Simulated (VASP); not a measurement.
```yaml
crystal:
  lattice:
    - [4.74167, 0.00000, 0.00000]
    - [0.00000, 4.74167, 0.00000]
    - [0.00000, 0.00000, 4.74167]
  atoms:
    - { symbol: Ca, position: [0.00000, 0.00000, 0.00000] }
    - { symbol: Sn, position: [0.00000, 0.50000, 0.50000] }
    - { symbol: Sn, position: [0.50000, 0.00000, 0.50000] }
    - { symbol: Sn, position: [0.50000, 0.50000, 0.00000] }
```

Calculation: PBEsol GGA, VASP's PBE PAW potentials (set 64) (plane waves; VASP). Numerical set-up: 300 eV cut-off, 5×5×5 Γ-centred mesh, Fermi-Dirac smearing of 0.050 eV, potentials Ca_sv Sn_d.

At this cut-off the stress carries a Pulay error, which pulls relaxed volumes low.

Question: Give the stress tensor in GPa (positive for a compressed cell).

Answer: 
```
-2.06   0.00   0.00
 0.00  -2.06   0.00
 0.00   0.00  -2.06
```
The pressure is its mean diagonal, -2.06 GPa.

The structure comes from a computed database's CaSn3 entry (Pm-3m); how it stands against other phases isn't given here. The cell was not relaxed at this level.
